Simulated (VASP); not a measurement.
A convergence study with VASP on CsCl (CsCl type): a few settings are varied, all else stays as given below, so the limit is that of these other settings. The cell's lengths are 1 % over those of the tabulated start and one atom is moved, so it is off equilibrium.

```yaml
crystal:
  lattice:
    - [4.16120, 0.00000, 0.00000]
    - [0.00000, 4.16120, 0.00000]
    - [0.00000, 0.00000, 4.16120]
  atoms:
    - { symbol: Cs, position: [0.00000, 0.00000, 0.00000] }
    - { symbol: Cl, position: [0.51456, 0.50000, 0.50000] }
```

These are PBE GGA, VASP's PBE PAW potentials (set 64) (plane waves; VASP) values and carry that method's errors. The last row used: ADDGRID = .TRUE., 500 eV cut-off, 7×7×7 Γ-centred mesh, Gaussian smearing of 0.050 eV, potentials Cs_sv Cl.

Unless said otherwise, spin-orbit coupling is left out, though it shifts the bands of the heavy elements here. Gaps are read on the run's mesh, which can miss a band edge.

```
setting                                         E (eV/atom)  pressure (GPa)  largest force (eV/Å)  gap on the mesh (eV)  plane waves
----------------------------------------------  -----------  --------------  --------------------  --------------------  -----------
ADDGRID = unset, ENCUT = 200, PREC = Low            -3.2667           -4.51                 0.056                 5.129          474
ADDGRID = unset, ENCUT = 200, PREC = Normal         -3.2682           -4.42                 0.063                 5.129          474
ADDGRID = .TRUE., ENCUT = 200, PREC = Normal        -3.2681           -4.41                 0.063                 5.129          474
ADDGRID = .TRUE., ENCUT = 200, PREC = Accurate      -3.2585           -4.45                 0.044                 5.120          474
ADDGRID = unset, ENCUT = 300, PREC = Low            -3.2664            0.30                 0.036                 5.136          870
ADDGRID = unset, ENCUT = 300, PREC = Normal         -3.2677            0.40                 0.044                 5.134          870
ADDGRID = .TRUE., ENCUT = 300, PREC = Normal        -3.2676            0.39                 0.044                 5.134          870
ADDGRID = .TRUE., ENCUT = 300, PREC = Accurate      -3.2677            0.38                 0.044                 5.134          870
ADDGRID = unset, ENCUT = 400, PREC = Low            -3.2665            0.45                 0.035                 5.137         1357
ADDGRID = unset, ENCUT = 400, PREC = Normal         -3.2677            0.54                 0.044                 5.135         1357
ADDGRID = .TRUE., ENCUT = 400, PREC = Normal        -3.2677            0.53                 0.044                 5.135         1357
ADDGRID = .TRUE., ENCUT = 400, PREC = Accurate      -3.2677            0.54                 0.044                 5.135         1357
ADDGRID = unset, ENCUT = 500, PREC = Low            -3.2674            0.50                 0.044                 5.138         1841
ADDGRID = unset, ENCUT = 500, PREC = Normal         -3.2678            0.54                 0.044                 5.137         1841
ADDGRID = .TRUE., ENCUT = 500, PREC = Normal        -3.2678            0.54                 0.044                 5.137         1841
ADDGRID = .TRUE., ENCUT = 500, PREC = Accurate      -3.2678            0.54                 0.044                 5.137         1841
```

Left out are rungs that failed or repeat a setting and relaxations that didn't move; long series are thinned to 24 rows.

The compound is CsCl in the CsCl type structure. The cell was not relaxed at this level, it is distorted from the ideal structure.
